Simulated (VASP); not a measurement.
These are PBE GGA, VASP's PBE PAW potentials (set 64) (plane waves; VASP) values and carry that method's errors.

VASP ran on this input.

**INCAR**
```
ALGO = Normal
EDIFF = 1E-6
ENCUT = 300
GGA = PE
ISIF = 2
ISMEAR = 0
LASPH = .True.
LCHARG = .False.
LMAXMIX = 4
LREAL = .False.
LWAVE = .False.
NELM = 100
PREC = Accurate
SIGMA = 0.1
SYSTEM = ZnCu2GeS4
```

KPOINTS:
```
kpoints
0
gamma
  6 6 6
0 0 0
```

### POSCAR
```
ZnCu2GeS4
10.7624180
 -0.2496089633   0.2496089633   0.5000000000
  0.2496089633  -0.2496089633   0.5000000000
  0.2496089633   0.2496089633  -0.5000000000
Cu Zn Ge S
2 1 1 4
Cartesian
  0.0000000000   0.0000000000   0.0000000000
  0.0000000000   0.2496089633   0.2500000000
  0.2496089633   0.0000000000   0.2500000000
  0.0000000000   0.0000000000   0.5000000000
  0.1277997892   0.1282990072   0.3720000000
  0.1218091741   0.1213099562  -0.1280000000
  0.1282990072  -0.1277997892   0.6280000000
  0.1213099562   0.3774087526   0.1280000000
```

POTCAR, in this order: Cu Zn Ge_d S (PBE.64 set). Program: vasp_std.

The resulting files:

**OSZICAR**
```
       N       E                     dE             d eps       ncg     rms          rms(c)
DAV:   1     0.591627959193E+03    0.59163E+03   -0.23557E+04  3547   0.188E+03
DAV:   2     0.696579313276E+02   -0.52197E+03   -0.50661E+03  3096   0.535E+02
DAV:   3    -0.288110952110E+02   -0.98469E+02   -0.96675E+02  4038   0.181E+02
DAV:   4    -0.353489333059E+02   -0.65378E+01   -0.64663E+01  4008   0.519E+01
DAV:   5    -0.356544994806E+02   -0.30557E+00   -0.30504E+00  4544   0.112E+01    0.193E+01
DAV:   6    -0.367072204758E+02   -0.10527E+01   -0.57619E+01  4693   0.116E+02    0.144E+01
DAV:   7    -0.328609727188E+02    0.38462E+01   -0.14256E+01  3960   0.982E+01    0.851E+00
DAV:   8    -0.332837386283E+02   -0.42277E+00   -0.85998E+00  4880   0.389E+01    0.546E+00
DAV:   9    -0.330771933985E+02    0.20655E+00   -0.32374E+00  4365   0.295E+01    0.164E+00
DAV:  10    -0.330329720147E+02    0.44221E-01   -0.28886E-01  4432   0.107E+01    0.359E-01
DAV:  11    -0.330367925726E+02   -0.38206E-02   -0.44168E-02  4952   0.261E+00    0.353E-01
DAV:  12    -0.330371217720E+02   -0.32920E-03   -0.47550E-03  4960   0.159E+00    0.135E-01
DAV:  13    -0.330375274718E+02   -0.40570E-03   -0.19875E-03  4624   0.633E-01    0.150E-01
DAV:  14    -0.330371791291E+02    0.34834E-03   -0.92856E-04  4552   0.551E-01    0.719E-02
DAV:  15    -0.330371694407E+02    0.96885E-05   -0.26693E-04  4832   0.141E-01    0.274E-02
DAV:  16    -0.330371662114E+02    0.32292E-05   -0.40032E-05  4448   0.947E-02    0.873E-03
DAV:  17    -0.330371672669E+02   -0.10554E-05   -0.99309E-06  3960   0.476E-02    0.360E-03
DAV:  18    -0.330371672574E+02    0.94442E-08   -0.11443E-06  1904   0.108E-02
   1 F= -.33037167E+02 E0= -.33036794E+02  d E =-.746530E-03
```

OUTCAR:
```
------------------------ aborting loop because EDIFF is reached ----------------------------------------
  FORCE on cell =-STRESS in cart. coord.  units (eV):
  Direction    XX          YY          ZZ          XY          YZ          ZX
  --------------------------------------------------------------------------------------
  Total       -1.6543380     -1.6543380     -2.0049925      0.0000000      0.0000000      0.0000000
  in kB      -17.0629815    -17.0629815    -20.6796617      0.0000002      0.0000000      0.0000000
  external PRESSURE =     -18.2685416 kB  Pullay stress =       0.0000000 kB
  volume of cell :      155.34
      direct lattice vectors                 reciprocal lattice vectors
    -2.686396000  2.686396000  5.381209000     0.000000000  0.186122969  0.092915923
     2.686396000 -2.686396000  5.381209000     0.186122969  0.000000000  0.092915923
     2.686396000  2.686396000 -5.381209000     0.186122969  0.186122969  0.000000000
  FREE ENERGIE OF THE ION-ELECTRON SYSTEM (eV)
  ---------------------------------------------------
  free  energy   TOTEN  =       -33.0371672574 eV

  energy  without entropy=      -33.0364207273  energy(sigma->0) =      -33.03679399
```
(Selected blocks of OUTCAR.)

At this cut-off the stress carries a Pulay error, which pulls relaxed volumes low.

The structure was generated: ZnCu2GeS4 was put into an ordered model structure, which need not be its known phase. The cell was not relaxed at this level. The run is one of a series of settings (KPOINTS 6×6×6 Γ-centred mesh against the base run), some of them coarse on purpose.
